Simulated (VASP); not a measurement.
**PrPb: structure and properties in VASP**

Aim: relax PrPb, then compute properties on the relaxed cell. The steps: relaxing cell and atoms (LDA), second relaxation, density, ELF and potential (LDA), band structure (LDA), density of states (LDA), bands along the symmetry lines (LDA + SOC) and electric field gradients (LDA). The cell is invented: it takes the structure of a Materials Project entry for DyZr (space group 187 there), with all of its atoms replaced by other elements, volume scaled by an estimate. It may not be a known or stable phase. Left out of this account: 2 further runs (phonons: its modes failed a check; relaxation: a spoilt try).

Calculated with VASP 6.6.1; LDA, spin-polarised from a ferromagnetic start (one magnetic atom a cell); plane waves and PAW (Pb_d, Pr), in the first sound run; inputs show where later runs differ.

**1. Starting point**

Before any relaxation, the start is as follows. It takes space group P-6m2 (No. 187, hexagonal). The conventional cell has a = 3.629 Å, b = 3.629 Å, c = 5.786 Å, α = 90.00°, β = 90.00°, γ = 120.00°. Nearest to Pb lie 6 Pr at 3.57 Å and 6 Pb at 3.63 Å. Nearest to Pr lie 6 Pb at 3.57 Å and 6 Pr at 3.63 Å. It derives from DyZr. it takes the structure of a Materials Project entry for DyZr (space group 187 there), with all of its atoms replaced by other elements, volume scaled by an estimate. Farther neighbours are not listed.

As a file:

```
Pb Pr
1.0
     3.62856    0.00000    0.00000
    -1.81428    3.14243    0.00000
     0.00000    0.00000    5.78621
Pb Pr
1 1
Direct
  0.66667 0.33333 0.00000
  0.00000 0.00000 0.50000
```

**2. Relaxing cell and atoms (LDA)**

The start need not lie at this functional's minimum. ISIF = 3 frees volume, shape and positions, and EDIFFG sets the threshold on forces and stress at which the search stops. LDA, the lowest rung, knows the local density alone.

Input file INCAR:

```
SYSTEM = PrPb
PREC = Accurate
ENCUT = 440
EDIFF = 1E-06
NELM = 100
ISMEAR = 0
SIGMA = 0.05
LREAL = .FALSE.
ALGO = Normal
GGA = CA
NBANDS = 20
ISPIN = 2
MAGMOM = 0 2
LMAXMIX = 6
LORBIT = 11
LWAVE = .FALSE.
LCHARG = .FALSE.
IBRION = 2
NSW = 60
ISIF = 3
EDIFFG = -0.01
```

Input file POSCAR:

```
PrPb
1.0
    3.6285620000      0.0000000000      0.0000000000
   -1.8142810000      3.1424270000      0.0000000000
    0.0000000000      0.0000000000      5.7862110000
Pb Pr
1 1
Direct
    0.6666666700      0.3333333300      0.0000000000
    0.0000000000      0.0000000000      0.5000000000
```

Input file KPOINTS:

```
Automatic mesh
0
Gamma
6 6 4
0 0 0
```

Potentials, in the order of the species: Pb_d and Pr (PBE family, release 64).

Started as:

```
> mpirun -np 1 vasp_std
```

Output:

```text
[banner, memory and clock lines left out]
running    1 mpi-ranks, on    1 nodes
 distrk:  each k-point on    1 cores,    1 groups
 distr:  one band on    1 cores,    1 groups

 POSCAR found type information on POSCAR PbPr
 POSCAR found :  2 types and       2 ions
|                                                                             |
|               ----> ADVICE to this user running VASP <----                  |
|                                                                             |
|     You enforced a specific xc type in the INCAR file but a different       |
|     [... a line on the potential file left out ...]
|     I HOPE YOU KNOW WHAT YOU ARE DOING!                                     |
|                                                                             |

 LDA part: xc-table for (Slater(with rela. corr.)+CA(PZ))
 , standard interpolation
 POSCAR, INCAR and KPOINTS ok, starting setup
 FFT: planning ... GRIDC
 FFT: planning ... GRID_SOFT
 FFT: planning ... GRID
 WAVECAR not read
 entering main loop
       N       E                     dE             d eps       ncg     rms          rms(c)
DAV:   1     0.282109894161E+03    0.28211E+03   -0.10508E+04  1768   0.216E+03
DAV:   2     0.295588208642E+02   -0.25255E+03   -0.24733E+03  1992   0.415E+02
DAV:   3    -0.929363844758E+01   -0.38852E+02   -0.37511E+02  2584   0.184E+02
DAV:   4    -0.127218731149E+02   -0.34282E+01   -0.32873E+01  3304   0.492E+01
DAV:   5    -0.129901289082E+02   -0.26826E+00   -0.26598E+00  2624   0.873E+00    0.314E+01
DAV:   6    -0.405327863140E+02   -0.27543E+02   -0.35821E+02  2456   0.906E+01    0.769E+01
DAV:   7    -0.108866595472E+02    0.29646E+02   -0.29965E+01  2492   0.839E+01    0.217E+01
DAV:   8    -0.106982839704E+02    0.18838E+00   -0.37659E+00  2900   0.204E+01    0.105E+01
DAV:   9    -0.109746795207E+02   -0.27640E+00   -0.71305E-01  2964   0.655E+00    0.977E+00
DAV:  10    -0.108389114391E+02    0.13577E+00   -0.37336E-01  2876   0.608E+00    0.359E+00
DAV:  11    -0.108156480324E+02    0.23263E-01   -0.91576E-02  3060   0.288E+00    0.158E+00
DAV:  12    -0.108245368459E+02   -0.88888E-02   -0.26515E-02  2968   0.144E+00    0.178E+00
DAV:  13    -0.108246021754E+02   -0.65329E-04   -0.43807E-03  2948   0.616E-01    0.151E+00
DAV:  14    -0.108242586906E+02    0.34348E-03   -0.32761E-04  3008   0.178E-01    0.161E+00
DAV:  15    -0.108260694590E+02   -0.18108E-02   -0.50934E-04  2796   0.217E-01    0.165E+00
DAV:  16    -0.108259319008E+02    0.13756E-03   -0.96232E-03  3036   0.108E+00    0.645E-01
DAV:  17    -0.108258555995E+02    0.76301E-04   -0.23826E-03  3300   0.456E-01    0.365E-01
DAV:  18    -0.108257855607E+02    0.70039E-04   -0.29042E-04  2848   0.128E-01    0.229E-01
DAV:  19    -0.108257857952E+02   -0.23448E-06   -0.68786E-04  3048   0.204E-01    0.137E-01
DAV:  20    -0.108258036849E+02   -0.17890E-04   -0.48982E-05  3128   0.435E-02    0.125E-01
DAV:  21    -0.108257897133E+02    0.13972E-04   -0.46049E-05  2940   0.773E-02    0.307E-02
DAV:  22    -0.108257896116E+02    0.10169E-06   -0.90579E-06  2124   0.228E-02
   1 F= -.10825790E+02 E0= -.10816650E+02  d E =-.108258E+02  mag=     2.9830
 curvature:   0.00 expect dE= 0.000E+00 dE for cont linesearch  0.000E+00
 trial: gam= 0.00000 g(F)=  0.888E-45 g(S)=  0.670E+00 ort = 0.000E+00 (trialstep = 0.100E+01)
 search vector abs. value=  0.670E+00
 bond charge predicted
       N       E                     dE             d eps       ncg     rms          rms(c)
DAV:   1    -0.417924549349E+02   -0.30967E+02   -0.50142E+02  2820   0.362E+02    0.523E+01
DAV:   2    -0.250112022677E+02    0.16781E+02   -0.26992E+02  2656   0.145E+02    0.547E+01
DAV:   3    -0.232740687490E+02    0.17371E+01   -0.24327E+02  2772   0.151E+02    0.237E+01
DAV:   4    -0.147999690009E+02    0.84741E+01   -0.12487E+01  3072   0.365E+01    0.191E+01
DAV:   5    -0.111353325474E+02    0.36646E+01   -0.82769E+00  3136   0.270E+01    0.827E+00
DAV:   6    -0.109252370195E+02    0.21010E+00   -0.22098E+00  3200   0.141E+01    0.105E+01
DAV:   7    -0.110387272040E+02   -0.11349E+00   -0.16317E-01  2820   0.338E+00    0.109E+01
DAV:   8    -0.119693175971E+02   -0.93059E+00   -0.82155E-01  3088   0.892E+00    0.144E+01
DAV:   9    -0.109907774718E+02    0.97854E+00   -0.29455E+00  2820   0.271E+01    0.151E+01
DAV:  10    -0.112759791977E+02   -0.28520E+00   -0.38539E-01  2892   0.569E+00    0.107E+01
DAV:  11    -0.111420143504E+02    0.13396E+00   -0.27835E-01  2808   0.589E+00    0.624E+00
DAV:  12    -0.111437625650E+02   -0.17482E-02   -0.17326E-02  3000   0.112E+00    0.584E+00
DAV:  13    -0.111117919432E+02    0.31971E-01   -0.76147E-02  2896   0.333E+00    0.159E+00
DAV:  14    -0.111253867222E+02   -0.13595E-01   -0.26567E-02  2828   0.244E+00    0.309E+00
DAV:  15    -0.111166892851E+02    0.86974E-02   -0.62033E-03  3000   0.114E+00    0.115E+00
DAV:  16    -0.111189806679E+02   -0.22914E-02   -0.13505E-03  2860   0.483E-01    0.162E+00
DAV:  17    -0.111156633250E+02    0.33173E-02   -0.40895E-03  3168   0.845E-01    0.328E-01
DAV:  18    -0.111158428405E+02   -0.17952E-03   -0.65785E-04  2880   0.239E-01    0.461E-01
DAV:  19    -0.111159471252E+02   -0.10428E-03   -0.13258E-04  3036   0.989E-02    0.492E-01
DAV:  20    -0.111160456790E+02   -0.98554E-04   -0.43866E-05  2816   0.664E-02    0.502E-01
DAV:  21    -0.111160639852E+02   -0.18306E-04   -0.14886E-04  3172   0.149E-01    0.398E-01
DAV:  22    -0.111159598914E+02    0.10409E-03   -0.33860E-04  3140   0.235E-01    0.851E-02
DAV:  23    -0.111159680978E+02   -0.82065E-05   -0.19680E-05  2724   0.352E-02    0.914E-02
DAV:  24    -0.111159694915E+02   -0.13937E-05   -0.13715E-06  1776   0.138E-02    0.823E-02
DAV:  25    -0.111159681919E+02    0.12996E-05   -0.12327E-06  1552   0.149E-02    0.661E-02
DAV:  26    -0.111159656827E+02    0.25092E-05   -0.89565E-07  1624   0.172E-02    0.440E-02
DAV:  27    -0.111159640449E+02    0.16378E-05   -0.47841E-06  2356   0.234E-02    0.973E-03
DAV:  28    -0.111159644387E+02   -0.39378E-06   -0.53077E-07  1200   0.928E-03
   2 F= -.11115964E+02 E0= -.11107070E+02  d E =-.290175E+00  mag=     2.5975
[... from here on, the cycles between the ionic steps are left out ...]
   3 F= -.11130167E+02 E0= -.11121291E+02  d E =-.304378E+00  mag=     2.6982
   4 F= -.11129983E+02 E0= -.11121105E+02  d E =-.304193E+00  mag=     2.7095
   5 F= -.11145496E+02 E0= -.11137858E+02  d E =-.155132E-01  mag=     2.7342
   6 F= -.11157102E+02 E0= -.11150059E+02  d E =-.271187E-01  mag=     2.6733
   7 F= -.11158773E+02 E0= -.11152608E+02  d E =-.287896E-01  mag=     2.5673
   8 F= -.11163450E+02 E0= -.11156917E+02  d E =-.334674E-01  mag=     2.6362
   9 F= -.11163606E+02 E0= -.11157238E+02  d E =-.336229E-01  mag=     2.6229
  10 F= -.11163628E+02 E0= -.11157216E+02  d E =-.336454E-01  mag=     2.6270
  11 F= -.11163751E+02 E0= -.11157352E+02  d E =-.123086E-03  mag=     2.6311
  12 F= -.11162735E+02 E0= -.11156337E+02  d E =0.892893E-03  mag=     2.6433
  13 F= -.11163726E+02 E0= -.11157332E+02  d E =-.975726E-04  mag=     2.6344
  14 F= -.11163747E+02 E0= -.11157348E+02  d E =-.118779E-03  mag=     2.6322
  15 F= -.11163750E+02 E0= -.11157351E+02  d E =-.121621E-03  mag=     2.6302
 curvature:  -0.03 expect dE=-0.463E-05 dE for cont linesearch -0.376E-05
 ZBRENT: interpolating
 opt :   1.5888  next Energy=   -11.163750 (dE=-0.122E-03)
 bond charge predicted
       N       E                     dE             d eps       ncg     rms          rms(c)
DAV:   1    -0.111637942547E+02   -0.44830E-04   -0.30239E-04  2384   0.333E-01    0.163E-01
DAV:   2    -0.111652217454E+02   -0.14275E-02   -0.35708E-03  2828   0.795E-01    0.105E+00
DAV:   3    -0.111637427062E+02    0.14790E-02   -0.26020E-03  2848   0.727E-01    0.488E-02
DAV:   4    -0.111637495778E+02   -0.68716E-05   -0.10941E-04  2416   0.625E-02    0.231E-02
DAV:   5    -0.111637494629E+02    0.11493E-06   -0.21187E-05  2268   0.273E-02    0.112E-02
DAV:   6    -0.111637489502E+02    0.51264E-06   -0.13580E-06  1432   0.128E-02
  16 F= -.11163749E+02 E0= -.11157350E+02  d E =-.120583E-03  mag=     2.6325
 curvature:  -0.02 expect dE=-0.142E-06 dE for cont linesearch -0.142E-06
 trial: gam=-0.17050 g(F)=  0.245E-44 g(S)=  0.648E-05 ort = 0.241E-04 (trialstep = 0.146E+01)
 search vector abs. value=  0.871E-06
 reached required accuracy - stopping structural energy minimisation
```

It took 13 min on 1 MPI rank of Intel Xeon Platinum 8375C at 2.90GHz (Ice Lake), shared host; peak memory 0.22 GiB.

The logs omit lines about the potential files and the build; timing stands in the text.

OUTCAR, selected parts (step 2):

```text
ion  position               nearest neighbor table
   1  0.667  0.333  0.000-   2 3.57   2 3.57   2 3.57   2 3.57   2 3.57   2 3.57
   2  0.000  0.000  0.500-   1 3.57   1 3.57   1 3.57   1 3.57   1 3.57   1 3.57

  LATTYP: Found a hexagonal cell.
 ALAT       =     3.6285620000
 C/A-ratio  =     1.5946292223

 Subroutine GETGRP returns: Found 12 space group operations
 (whereof 12 operations were pure point group operations)

The static configuration has the point symmetry D_3h.

 Found     21 irreducible k-points:

   k-points           NKPTS =     21   k-points in BZ     NKDIM =     21   number of bands    NBANDS=     20

   dimension x,y,z NGX =    28 NGY =   28 NGZ =   40
   dimension x,y,z NGXF=    56 NGYF=   56 NGZF=   80

   ENCUT  =  440.0 eV  32.34 Ry    5.69 a.u.   6.21  6.21  9.90*2*pi/ulx,y,z

   NELECT =      27.0000    total number of electrons

 k-points in reciprocal lattice and weights: Automatic mesh
   0.00000000  0.00000000  0.00000000       0.007
   0.16666667 -0.00000000  0.00000000       0.042
   0.33333333 -0.00000000  0.00000000       0.042
   0.50000000  0.00000000  0.00000000       0.021
   0.16666667  0.16666667  0.00000000       0.042
   0.33333333  0.16666667  0.00000000       0.083
   0.33333333  0.33333333  0.00000000       0.014
   0.00000000  0.00000000  0.25000000       0.014
   0.16666667 -0.00000000  0.25000000       0.083
[...]
0.33333333  0.16666667  0.50000000       0.083
   0.33333333  0.33333333  0.50000000       0.014

 average (electrostatic) potential at core
       1 -88.6866       2 -70.9399

 E-fermi :   8.3520

 spin component 1
 k-point     1 :       0.0000    0.0000    0.0000
  band No.  band energies     occupation
    ...
     10      -2.9336      1.00000
     11       6.5230      1.00000
     12       6.6665      1.00000
     13       8.0071      1.00000
     14       8.2610      0.99497
     15       8.4254      0.01886
     16       8.4254      0.01886
     17       8.6337      0.00000
     18       8.6337      0.00000
     19       8.9048      0.00000
    ...

 k-point     2 :       0.1667   -0.0000    0.0000
  band No.  band energies     occupation
    ...
     10      -2.3774      1.00000
     11       6.5632      1.00000
     12       7.3563      1.00000
     13       7.9238      1.00000
     14       8.3126      0.86693
     15       8.3994      0.08963
     16       8.4816      0.00012
     17       8.5629      0.00000
     18       8.6437      0.00000
     19       8.6668      0.00000
    ...

 k-point     3 :       0.3333   -0.0000    0.0000
  band No.  band energies     occupation
    ...
     10      -0.7776      1.00000
     11       6.1830      1.00000
     12       6.4172      1.00000
     13       7.5672      1.00000
     14       8.2225      0.99987
     15       8.3775      0.23510
     16       8.4111      0.04717
     17       8.5255      0.00000
     18       8.5949      0.00000
     19       8.6099      0.00000
    ...

 k-point     4 :       0.5000    0.0000    0.0000
  band No.  band energies     occupation
    ...
     11       4.1226      1.00000
     12       5.9289      1.00000
     13       6.8601      1.00000
     14       8.1472      1.00000
     15       8.3196      0.81991
     16       8.4086      0.05474
     17       8.5676      0.00000
     18       8.5846      0.00000
     19       8.6846      0.00000
     20       8.7694      0.00000

 k-point     5 :       0.1667    0.1667    0.0000
  band No.  band energies     occupation
    ...
     10      -1.2953      1.00000
     11       6.3641      1.00000
     12       7.5182      1.00000
     13       8.1187      1.00000
     14       8.2651      0.99301
     15       8.3569      0.44496
     16       8.4282      0.01557
     17       8.4541      0.00194
     18       8.5844      0.00000
     19       8.8441      0.00000
    ...

 k-point     6 :       0.3333    0.1667    0.0000
  band No.  band energies     occupation
    ...
     12       6.1963      1.00000
     13       7.7412      1.00000
     14       8.1059      1.00000
     15       8.2806      0.97829
     16       8.3055      0.90575
     17       8.5225      0.00000
     18       8.5503      0.00000
     19       8.7053      0.00000
     20       8.8408      0.00000

  Total        0.0068811      0.0068811      0.0131872      0.0000000     -0.0000000      0.0000000
  in kB        0.2084853      0.2084853      0.3995472      0.0000000     -0.0000000      0.0000000
  external PRESSURE =       0.2721726 kB  Pullay stress =       0.0000000 kB

  energy-cutoff  :      440.00
  volume of cell :       52.88
      direct lattice vectors                 reciprocal lattice vectors
     3.306338224  0.000000000 -0.000000000     0.302449396  0.174619235  0.000000000
    -1.653169112  2.863372991 -0.000000000    -0.000000000  0.349238469  0.000000000
    -0.000000000 -0.000000000  5.585583000     0.000000000  0.000000000  0.179032341

 POSITION                                       TOTAL-FORCE (eV/Angst)
 -----------------------------------------------------------------------------------
      1.65317      0.95446     -0.00000        -0.000000     -0.000000     -0.000000
      0.00000     -0.00000      2.79279         0.000000      0.000000      0.000000
 -----------------------------------------------------------------------------------
    total drift:                               -0.000012      0.000007     -0.000000

  FREE ENERGIE OF THE ION-ELECTRON SYSTEM (eV)
  ---------------------------------------------------
  free  energy   TOTEN  =       -11.1637489502 eV

  energy  without entropy=      -11.1509504762  energy(sigma->0) =      -11.15734971

 reached required accuracy - stopping structural energy minimisation

 total charge
# of ion       s       p       d       f       tot
--------------------------------------------------
    1        1.318   0.984   9.806   0.000  12.108
    2        1.966   5.238   0.713   2.149  10.066
--------------------------------------------------
tot          3.284   6.222  10.519   2.149  22.175

 magnetization (x)
# of ion       s       p       d       f       tot
--------------------------------------------------
    1       -0.006   0.003   0.007   0.000   0.004
    2        0.003  -0.015   0.157   2.006   2.151
--------------------------------------------------
tot         -0.004  -0.012   0.164   2.006   2.155

[... 6 further parts left out ...]
```

CONTCAR:

```
PrPb
   1.00000000000000
     3.3063382239337695    0.0000000000000000   -0.0000000000000000
    -1.6531691119668848    2.8633729914091828   -0.0000000000000000
    -0.0000000000000000   -0.0000000000000000    5.5855829999280466
  Pb              Pr
     1     1
Direct
     0.6666666699999979    0.3333333300000021    0.0000000000000000
     0.0000000000000000    0.0000000000000000    0.5000000000000000
```

The cell holds one magnetic atom, so no antiferromagnetic order fits into it. The k-mesh is coarse for a metal. Without U or exact exchange the f electrons of Pr come out too delocalised, which can shrink the cell and pin f bands at the Fermi level. The PAW data sets were made with PBE, a small mismatch for LDA. After so large a change of volume the plane waves of the start cell no longer fit, so the final stress carries a basis-set error. The run keeps the 12 symmetry operations of its start, so it cannot find a distortion of lower symmetry.

Relaxation path:

```tsv
step	energy less that of the first step (eV)	largest force (eV/Å)	pressure (GPa)	volume (Å³)
1	0.0000	0.0000	-7.28	65.98
2	-0.2902	0.0000	1.94	52.66
3	-0.3044	0.0000	-0.05	54.67
4	-0.3042	0.0000	-0.41	54.90
5	-0.3197	0.0000	-0.37	54.27
6	-0.3313	0.0000	-0.28	53.54
7	-0.3330	0.0000	0.59	52.02
8	-0.3377	0.0000	0.06	52.81
9	-0.3378	0.0000	0.14	52.63
10	-0.3378	0.0000	0.09	52.68
11	-0.3380	0.0000	0.08	52.86
12	-0.3369	0.0000	-0.41	53.36
13	-0.3379	0.0000	-0.14	52.94
14	-0.3380	0.0000	-0.13	52.89
15	-0.3380	0.0000	0.15	52.87
16	-0.3380	0.0000	0.03	52.88
```

```tsv
conventional cell, symmetrised	before	after	change
a (Å)	3.629	3.306	-8.9 %
b (Å)	3.629	3.306	-8.9 %
c (Å)	5.786	5.586	-3.5 %
volume (Å³/atom)	32.99	26.44	-19.9 %
```

The relaxed structure:

```xyz
2
Lattice="3.3063 0.0000 0.0000 -1.6532 2.8634 0.0000 0.0000 0.0000 5.5856" Properties=species:S:1:pos:R:3 pbc="T T T"
Pb    1.6532    0.9545    0.0000
Pr    0.0000    0.0000    2.7928
```

This step gave:

| Quantity | Value |
| --- | --- |
| electrons | 27 |
| bands | 20 |
| irreducible k-points | 21 |
| symmetry operations | 12 |
| free energy (TOTEN) | -11.16 eV |
| energy at zero smearing | -11.16 eV |
| Fermi energy | 8.352 eV |
| pressure | 0.02722 GPa |
| moment of the cell, from the last line of the log | 2.632 μB |
| metallic | yes |
| SCF cycles over all ionic steps | 215 |

Spin moment in the PAW sphere by atom:

```tsv
atom	spin moment in the PAW sphere (μB)
Pb1	0.00
Pr2	2.15
```

It ends with forces that vanish by symmetry and a pressure of 0.03 GPa.

(Continued in part 2 of 5.)

[Lines on the potential files, build, host, timing and source positions are cut from VASP's logs without a mark.]

[Logs are printed without paths, hosts, clocks, repeated set-up lines and the standing remarks that a program may print on its own settings, such as how far it seeks lower states.]

[Hosts, paths, dates, database ids (printed as entryN), source tags and the programs' standing remarks are cut or masked in the printed files.]

[A measured line is paired with the nearest computed mode of its activity, which favours agreement.]

[In band tables of VASP the shares of atoms and orbitals are scaled to a sum of 1 inside the atoms' spheres.]
